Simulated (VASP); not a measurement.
TiO₂ (rutile) relaxed at rising pressure, in one space group throughout; other phases were not tried. The pressures are those reached. Method: LDA (Ceperley-Alder, Perdew-Zunger), VASP's LDA PAW potentials (set 64) (plane waves; VASP).

| P (GPa) | V (Å³/atom) | k-mesh |
|---|---|---|
| 0.03 | 10.090 | 5×5×8 |
| 4.98 | 9.895 | 5×5×8 |
| 10.08 | 9.714 | 5×5×8 |
| 19.97 | 9.411 | 5×5×8 |
| 29.87 | 9.150 | 5×5×8 |

**Question.** Fit an equation of state and predict the volume at 45.11 GPa.

**Answer.** Least squares on the third-order Birch-Murnaghan form, P = (3B0/2)(y⁷ − y⁵)[1 + (3/4)(B′ − 4)(y² − 1)] with y = (V0/V)^(1/3), gives V0 = 10.091 Å³/atom, B0 = 243 GPa and B′ = 4.6, and so 8.813 Å³/atom. The run gave 8.809 Å³/atom, less than 0.1 % below the fit.

Pressures at which the relaxation failed are left out.

The compound is TiO2 in the rutile structure.
